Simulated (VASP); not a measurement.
FeS2 (space group Pnnm): the measured cell of entry 9013067 of the Crystallography Open Database is

```xyz
6
Lattice="4.4446 0.0000 0.0000 0.0000 5.4246 0.0000 0.0000 0.0000 3.3864" Properties=species:S:1:pos:R:3 pbc="T T T"
Fe     0.0000     0.0000     0.0000
Fe     2.2223     2.7123     1.6932
S      0.8907     2.0543     0.0000
S      3.5539     3.3703     0.0000
S      3.1130     0.6580     1.6932
S      1.3316     4.7666     1.6932
```

Calculation: SCAN meta-GGA, VASP's PBE PAW potentials (set 64) (plane waves; VASP 6.6.1). Settings: 400 eV cut-off, 6×5×7 Γ-centred mesh, tetrahedra with Blöchl corrections, potentials Fe S.

The calculation is for a static lattice at zero pressure; the measurement, whose temperature isn't given here, holds thermal and zero-point expansion. The entry's conditions were not checked, so it may have been measured under pressure.

Question: How far does the relaxed conventional cell lie from the measured one?

Answer: 
```tsv
	measured	computed	difference
a (Å)	4.445	4.422	-0.5 %
b (Å)	5.425	5.406	-0.3 %
c (Å)	3.386	3.386	-0.0 %
V (Å³/atom)	13.61	13.49	-0.9 %
```

The structure comes from a measured FeS2 entry (Pnnm) of the Crystallography Open Database, whose conditions weren't checked. It was relaxed first. Symmetry was kept, so distortions that lower it aren't found.
